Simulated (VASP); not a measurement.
# CoPd (P6/mmm) in VASP: further runs

CoPd is run at these levels: PBE; tasks: single point, relaxation of cell and atoms.

Everything below comes from runs of VASP 6.6.1. Logs are shortened: lines on timing, memory, paths and dates and some standing lists are left out, and cuts for length are marked.

## Step 1: The cell of the first run

Symmetry: P6/mmm, No. 191, hexagonal system. The conventional cell has a = 2.639 Å, b = 2.639 Å, c = 4.097 Å, α = 90.00°, β = 90.00°, γ = 120.00°. Co (site symmetry 6/mmm) has 2 Pd at 2.05 Å and 6 Co at 2.64 Å within 2.7 Å. Within 2.7 Å of Pd (site symmetry 6/mmm) lie 2 Co at 2.05 Å and 6 Pd at 2.64 Å.

The cell was generated, and may not be a known phase.

## Step 2: Single point, PBE, collinear spin, ferromagnetic start

INCAR reads:

```
PREC     = Accurate       # precision mode
ENCUT    = 600            # plane-wave cutoff, eV
EDIFF    = 1E-6           # SCF threshold, eV
ISMEAR   = 0              # smearing method
SIGMA    = 0.1            # smearing width, eV
LREAL    = F              # projectors in reciprocal space
LASPH    = T              # aspherical terms in the spheres
NELM     = 200            # most SCF steps
ALGO     = Normal         # electronic algorithm
ISIF     = 2              # what is computed and relaxed
LWAVE    = F              # write WAVECAR
LCHARG   = F              # write CHGCAR
ISPIN    = 2              # spin polarisation
MAGMOM   = 3 0            # initial moments
LORBIT   = 11             # projections on sites
LMAXMIX  = 4              # l up to which the mixer works
GGA      = PE             # functional
NBANDS   = 20             # bands
GGA_COMPAT= F
```

KPOINTS reads:

```
regular mesh
0
Gamma
  6 6 4
```

POSCAR reads:

```
CoPd
1.0
    2.6386964500      0.0000000000      0.0000000000
   -1.3193482200      2.2851781600      0.0000000000
    0.0000000000      0.0000000000      4.0970167400
Co Pd
1 1
Direct
    0.0000000000      0.0000000000      0.0000000000
    0.0000000000      0.0000000000      0.5000000000
```

Potentials or basis: VASP PAW PBE potentials, release 64 (Co, Pd).

Run with:

```sh
cat potpaw_PBE.64/Co/POTCAR potpaw_PBE.64/Pd/POTCAR > POTCAR
mpirun -np 1 vasp_std > vasp.out
```

OUTCAR:

```text
PREC = Accurate
   ENCUT = 600
   EDIFF = 1E-6
   ISMEAR = 0
   LREAL = F
   LASPH = T
   NELM = 200
   ISIF = 2
   ISPIN = 2
   LORBIT = 11
   GGA = PE

 ion  position               nearest neighbor table
   1  0.000  0.000  0.000-   2 2.05   2 2.05
   2  0.000  0.000  0.500-   1 2.05   1 2.05

  LATTYP: Found a hexagonal cell.
 ALAT       =     2.6386964500
 C/A-ratio  =     1.5526669390

  Lattice vectors:

 A1 = (   2.6386964500,   0.0000000000,   0.0000000000)
 A2 = (  -1.3193482200,   2.2851781600,   0.0000000000)
 A3 = (   0.0000000000,   0.0000000000,   4.0970167400)

Analysis of symmetry for initial positions (statically):
=====================================================================
 Subroutine PRICEL returns:
 Original cell was already a primitive cell.

 Routine SETGRP: Setting up the symmetry group for a
 hexagonal supercell.

 Subroutine GETGRP returns: Found 24 space group operations
 (whereof 24 operations were pure point group operations)
 out of a pool of 24 trial point group operations.

The static configuration has the point symmetry D_6h.

Analysis of symmetry for dynamics (positions and initial velocities):
=====================================================================
 Subroutine PRICEL returns:
 Original cell was already a primitive cell.

 Routine SETGRP: Setting up the symmetry group for a
 hexagonal supercell.

 Subroutine GETGRP returns: Found 24 space group operations
 (whereof 24 operations were pure point group operations)
 out of a pool of 24 trial point group operations.

The dynamic configuration has the point symmetry D_6h.

Analysis of structural, dynamic, and magnetic symmetry:
=====================================================================
 Subroutine PRICEL returns:
 Original cell was already a primitive cell.

 Routine SETGRP: Setting up the symmetry group for a
 hexagonal supercell.

 Subroutine GETGRP returns: Found 24 space group operations
 (whereof 24 operations were pure point group operations)
 out of a pool of 24 trial point group operations.

The overall configuration has the point symmetry D_6h.

 Subroutine INISYM returns: Found 24 space group operations
 (whereof 24 operations are pure point group operations),
 and found     1 'primitive' translations

----------------------------------------------------------------------------------------

                                     Primitive cell

  volume of cell :      24.7046

  direct lattice vectors                    reciprocal lattice vectors
     2.638696450  0.000000000  0.000000000     0.378975005  0.218801320  0.000000000
    -1.319348220  2.285178160  0.000000000     0.000000000  0.437602642  0.000000000
     0.000000000  0.000000000  4.097016740     0.000000000  0.000000000  0.244080038

  length of vectors
     2.638696450  2.638696449  4.097016740     0.437602642  0.437602642  0.244080038

  position of ions in fractional coordinates (direct lattice)
     0.000000000  0.000000000  0.000000000
     0.000000000  0.000000000  0.500000000

  ion indices of the primitive-cell ions
   primitive index   ion index
                 1           1
                 2           2

----------------------------------------------------------------------------------------

 KPOINTS: regular mesh

Automatic generation of k-mesh.
 Grid dimensions read from file:
 generate k-points for:    6    6    4

 Generating k-lattice:

  Cartesian coordinates                     Fractional coordinates (reciprocal lattice)
     0.063162501  0.036466887  0.000000000     0.166666667  0.000000000  0.000000000
     0.000000000  0.072933774  0.000000000     0.000000000  0.166666667  0.000000000
     0.000000000  0.000000000  0.061020009     0.000000000  0.000000000  0.250000000

  Length of vectors
     0.072933774  0.072933774  0.061020009

  Shift w.r.t. Gamma in fractional coordinates (k-lattice)
     0.000000000  0.000000000  0.000000000

 Subroutine IBZKPT returns following result:
 ===========================================

 Found     21 irreducible k-points:

 Following reciprocal coordinates:
            Coordinates               Weight
  0.000000  0.000000  0.000000      1.000000
  0.166667 -0.000000  0.000000      6.000000
  0.333333 -0.000000  0.000000      6.000000
  0.500000  0.000000  0.000000      3.000000
  0.166667  0.166667  0.000000      6.000000
  0.333333  0.166667  0.000000     12.000000
[... 13 lines left out ...]
  0.333333  0.166667  0.500000     12.000000
  0.333333  0.333333  0.500000      2.000000
   k-points           NKPTS =     21   k-points in BZ     NKDIM =     21   number of bands    NBANDS=     20
   number of dos      NEDOS =    301   number of ions     NIONS =      2
   total plane-waves  NPLWV =  20736
   dimension x,y,z NGX =    24 NGY =   24 NGZ =   36
   dimension x,y,z NGXF=    48 NGYF=   48 NGZF=   72
   ions per type =               1   1
   NGX,Y,Z   is equivalent  to a cutoff of  15.12, 15.12, 14.61 a.u.
   NGXF,Y,Z  is equivalent  to a cutoff of  30.24, 30.24, 29.22 a.u.
 SYSTEM =  unknown system
   PREC   = accura    normal or accurate (medium, high low for compatibility)
   ISTART =      0    job   : 0-new  1-cont  2-samecut
   ICHARG =      2    charge: 1-file 2-atom 10-const
   ISPIN  =      2    spin polarized calculation?
   LNONCOLLINEAR =      F non collinear calculations
   LSORBIT =      F    spin-orbit coupling
   LASPH  =      T    aspherical Exc in radial PAW
   ENCUT  =  600.0 eV  44.10 Ry    6.64 a.u.   5.27  5.27  8.18*2*pi/ulx,y,z
   NELM   =    200;   NELMIN=  2; NELMDL= -5     # of ELM steps
   EDIFF  = 0.1E-05   stopping-criterion for ELM
   LREAL  =      F    real-space projection
   EDIFFG = 0.1E-04   stopping-criterion for IOM
   NSW    =      0    number of steps for IOM
   IBRION =     -1    ionic relax: 0-MD 1-quasi-New 2-CG
   NFREE  =      0    steps in history (QN), initial steepest desc. (CG)
   ISIF   =      2    stress and relaxation
   ISYM   =      2    0-nonsym 1-usesym 2-fastsym
   POTIM  = 0.5000    time-step for ionic-motion
   TEBEG  =    0.0;   TEEND  =   0.0 temperature during run
   PSTRESS=    0.0 pullay stress
   NELECT =      19.0000    total number of electrons
   NUPDOWN=      -1.0000    fix difference up-down
   EMIN   =  10.00;   EMAX   =-10.00  energy-range for DOS
   EFERMI =   0.00;   METHOD = LEGACY
   ISMEAR =     0;   SIGMA  =   0.10  broadening in eV -4-tet -1-fermi 0-gaus
   EFERMI_NEDOS =   21; number of points for ismear=-14 and -15
   IALGO  =     38    algorithm
   IMIX   =      4    mixing-type and parameters
     AMIX     =   0.40;   BMIX     =  1.00
     AMIX_MAG =   1.60;   BMIX_MAG =  1.00
  volume/ion in A,a.u.               =      12.35        83.36
  Fermi-wavevector in a.u.,A,eV,Ry     =   1.499916  2.834430 30.609682  2.249748
  Thomas-Fermi vector in A             =   2.611484
   LORBIT       =     11    0 simple, 1 ext, 2 COOP (PROOUT), +10 PAW based schemes
   GGA     = PE    functional components
   LHFCALC =     F    Hartree Fock is set to
   AEXX    =    0.0000 exact exchange contribution
   IVDW    =     0    specifies the selected vdW correction
   LEPSILON=     F    determine dielectric tensor
   LRPA    =     F    only Hartree local field effects (RPA)
 spin polarized calculation
 Gauss-broadening in eV      SIGMA  =   0.10
  energy-cutoff  :      600.00
  volume of cell :       24.70
 maximum number of plane-waves:       837
 NGX is ok and might be reduce to    24
   NGX = 11   NGY = 11   NGZ = 17

 number of electron      18.9999999 magnetization       2.1351523

 Free energy of the ion-electron system (eV)
  ---------------------------------------------------
  ext. energy  EPLUGINS =         0.00000000
  ---------------------------------------------------
  free energy    TOTEN  =        -9.51817635 eV

  energy without entropy =       -9.51022491  energy(sigma->0) =       -9.51420063

 E-fermi :  11.3033     XC(G=0): -13.3884

 val. band max:       11.2906125218   @ k =   0.3333   0.1667   0.2500
 cond. band min:      11.4608484680   @ k =   0.3333   0.1667   0.0000
 fundamental gap:      0.1702359463
 Fermi energy:        11.3033127652

 spin component 1

 k-point     1 :       0.0000    0.0000    0.0000
  band No.  band energies     occupation
      1       2.5443      1.00000
      2       3.9387      1.00000
      3       7.0397      1.00000
      4       7.0397      1.00000
      5       7.4592      1.00000
      6       7.4593      1.00000
[... 12 lines left out ...]
     19      35.2171      0.00000
     20      35.7883      0.00000
[... 438 lines left out ...]
 k-point    21 :       0.3333    0.3333    0.5000
  band No.  band energies     occupation
      1       5.9381      1.00000
      2       5.9381      1.00000
      3       6.7507      1.00000
      4       6.7507      1.00000
      5       7.5153      1.00000
      6       8.6144      1.00000
[... 12 lines left out ...]
     19      34.5159      0.00000
     20      34.5159      0.00000
 Fermi energy:        11.3033127652

 spin component 2

 k-point     1 :       0.0000    0.0000    0.0000
  band No.  band energies     occupation
      1       2.6565      1.00000
      2       4.3576      1.00000
      3       7.7537      1.00000
      4       7.7537      1.00000
      5       8.0280      1.00000
      6       8.0280      1.00000
[... 12 lines left out ...]
     19      35.2987      0.00000
     20      35.7027      0.00000
[... 438 lines left out ...]
 k-point    21 :       0.3333    0.3333    0.5000
  band No.  band energies     occupation
      1       6.2999      1.00000
      2       6.2999      1.00000
      3       7.2924      1.00000
      4       7.2924      1.00000
      5       7.7792      1.00000
      6       9.9607      1.00000
[... 12 lines left out ...]
     19      34.5935      0.00000
     20      34.5935      0.00000

------------------------ aborting loop because EDIFF is reached ----------------------------------------

  FORCE on cell =-STRESS in cart. coord.  units (eV):
  Direction    XX          YY          ZZ          XY          YZ          ZX
  --------------------------------------------------------------------------------------
  -------------------------------------------------------------------------------------
  Total        1.9278476      1.9278476     22.0386550      0.0000000     -0.0000000      0.0000000
  in kB      125.0276436    125.0276437   1429.2836745      0.0000003     -0.0000000      0.0000000
  external PRESSURE =     559.7796540 kB  Pullay stress =       0.0000000 kB

 VOLUME and BASIS-vectors are now :
 -----------------------------------------------------------------------------
  energy-cutoff  :      600.00
  volume of cell :       24.70
      direct lattice vectors                 reciprocal lattice vectors
     2.638696450  0.000000000  0.000000000     0.378975005  0.218801320  0.000000000
    -1.319348220  2.285178160  0.000000000     0.000000000  0.437602642  0.000000000
     0.000000000  0.000000000  4.097016740     0.000000000  0.000000000  0.244080038

 POSITION                                       TOTAL-FORCE (eV/Angst)
 -----------------------------------------------------------------------------------
      0.00000      0.00000      0.00000         0.000000      0.000000      0.000000
      0.00000      0.00000      2.04851        -0.000000      0.000000      0.000000
 -----------------------------------------------------------------------------------
    total drift:                                0.000000     -0.000000      0.000000

  FREE ENERGIE OF THE ION-ELECTRON SYSTEM (eV)
  ---------------------------------------------------
  free  energy   TOTEN  =        -9.5181763476 eV

  energy  without entropy=       -9.5102249132  energy(sigma->0) =       -9.51420063

 total charge

# of ion       s       p       d       tot
------------------------------------------
    1        0.508   0.484   7.435   8.426
    2        0.640   0.641   8.737  10.018
--------------------------------------------------
tot          1.148   1.125  16.171  18.444

 magnetization (x)

# of ion       s       p       d       tot
------------------------------------------
    1        0.008   0.000   1.722   1.731
    2        0.023   0.002   0.378   0.404
--------------------------------------------------
tot          0.031   0.003   2.101   2.135
```

It took 26 s on 1 thread of Intel Xeon 8481C, shared host; peak memory 0.18 GiB.

Results:

```
Free energy                                           : -9.5182 eV
Pressure                                              : 56.0 GPa
Net moment                                            : 2.14 μB per cell
Site moments                                          : Co +1.73; Pd +0.40 μB
Valence electrons inside the program's atomic spheres : Co 8.43; Pd 10.02
```

Caveat: the k points lie up to 0.46 Å⁻¹ apart.

## Step 3: Relaxation of cell and atoms, PBE, collinear spin, ferromagnetic start

INCAR reads:

```
SYSTEM = CoPd
ALGO     = Normal         ! electronic algorithm
EDIFF    = 1E-7           ! SCF threshold, eV
EDIFFG   = -0.04          ! ionic threshold
ENCUT    = 600            ! plane-wave cutoff, eV
GGA      = PE             ! functional
GGA_COMPAT= .False.      
IBRION   = 2              ! ionic algorithm
ISIF     = 3              ! what is computed and relaxed
ISMEAR   = 0              ! smearing method
ISPIN    = 2              ! spin polarisation
LASPH    = .True.         ! aspherical terms in the spheres
LCHARG   = .False.        ! write CHGCAR
LMAXMIX  = 4              ! l up to which the mixer works
LORBIT   = 11             ! projections on sites
LREAL    = .False.        ! projectors in reciprocal space
LWAVE    = .False.        ! write WAVECAR
MAGMOM   = 3 0            ! initial moments
NELM     = 200            ! most SCF steps
NELMIN   = 4            
NSW      = 90             ! ionic steps
PREC     = Accurate       ! precision mode
SIGMA    = 0.1            ! smearing width, eV
```

KPOINTS reads:

```
k-points
0
Gamma
  6 6 4
  0 0 0
```

POSCAR is that of step 2.

Potentials or basis: VASP PAW PBE potentials, release 64 (Co, Pd).

Run with:

```sh
cat potpaw_PBE.64/Co/POTCAR potpaw_PBE.64/Pd/POTCAR > POTCAR
mpirun -np 1 vasp_std > vasp.out
```

It took 3 min on 1 thread of Intel Xeon 8481C, shared host; peak memory 0.19 GiB.

It converged, with:

```yaml
Free_energy: -11.2259 eV
Relaxed_volume: 14.78 Å³/atom
Relaxed_cell: a = 2.612 Å, b = 2.612 Å, c = 5.003 Å, α = 90.00°, β = 90.00°, γ = 120.00°
Space_group_after_relaxing_to_0.1_Å: P6/mmm (No. 191)
Energy_gained_by_relaxing: 853.9 meV/atom
Ionic_steps: 9
Pressure_after_relaxing: 0.0 GPa
Net_moment: 2.27 μB per cell
Site_moments: Co +2.04; Pd +0.24 μB
Valence_electrons_inside_the_program's_atomic_spheres: Co 7.92; Pd 9.57
```

Stress tensor (GPa, compression positive):
```
 0.12  0.00  0.00
 0.00  0.12  0.00
 0.00  0.00 -0.36
```

Step by step:
| step | energy change (eV) | largest force (eV/Å) | pressure (GPa) | volume (Å³) |
| --- | --- | --- | --- | --- |
| 1 | 0.0000 | 0.0000 | 56.00 | 24.70 |
| 2 | -0.5685 | 0.0000 | -18.13 | 41.44 |
| 3 | -1.6479 | 0.0000 | -7.79 | 31.43 |
| 4 | -1.6550 | 0.0000 | -6.69 | 31.13 |
| 5 | -1.6578 | 0.0000 | -5.39 | 30.80 |
| 6 | -1.7010 | 0.0000 | 3.14 | 28.97 |
| 7 | -1.7073 | 0.0000 | 0.62 | 29.43 |
| 8 | -1.7072 | 0.0000 | 0.70 | 29.40 |
| 9 | -1.7078 | 0.0000 | -0.04 | 29.57 |

Final structure:
```
Co Pd
1.0
     2.61244    0.00000    0.00000
    -1.30622    2.26244    0.00000
     0.00000    0.00000    5.00284
Co Pd
1 1
Cartesian
  -1.3062 2.2624 0.0000
  0.0000 0.0000 2.5014
```

Levels at points of the mesh, in eV from the Fermi level:
Spin up:
```csv
k point,band 7,band 8,band 9,band 10,band 11,band 12,band 13,band 14,band 15
"(0.00, 0.00, 0.00)",-2.23,-2.15,-2.15,-0.72,-0.55,-0.55,3.78,16.45,18.50
"(0.50, 0.00, 0.00)",-0.98,-0.85,0.01,0.29,0.52,5.39,6.04,6.23,13.03
"(0.00, 0.00, 0.50)",-2.27,-2.27,-1.94,-1.94,-0.82,-0.82,8.87,10.27,18.91
"(0.50, 0.00, 0.50)",-2.15,-1.43,-0.84,0.52,2.81,3.49,4.44,6.90,15.12
```
Spin down:
```
           k point  band 5  band 6  band 7  band 8  band 9  band 10  band 11  band 12  band 13  band 14
(0.00, 0.00, 0.00)   -2.66   -0.81   -0.81   -0.63   -0.47    -0.47     0.95     0.95     4.49    16.71
(0.50, 0.00, 0.00)   -1.47   -0.31    0.33    0.65    0.71     1.16     1.25     6.00     6.10     6.43
(0.00, 0.00, 0.50)   -2.65   -1.68   -0.60   -0.60   -0.48    -0.48     0.67     0.67     9.19    10.50
(0.50, 0.00, 0.50)   -1.68   -1.22   -0.66    0.35    0.65     1.15     2.91     3.93     5.33     7.07
```

Caveat: the k points lie up to 0.46 Å⁻¹ apart in the final cell; the volume moved by over 15 % at a fixed basis, so the end points are rough.
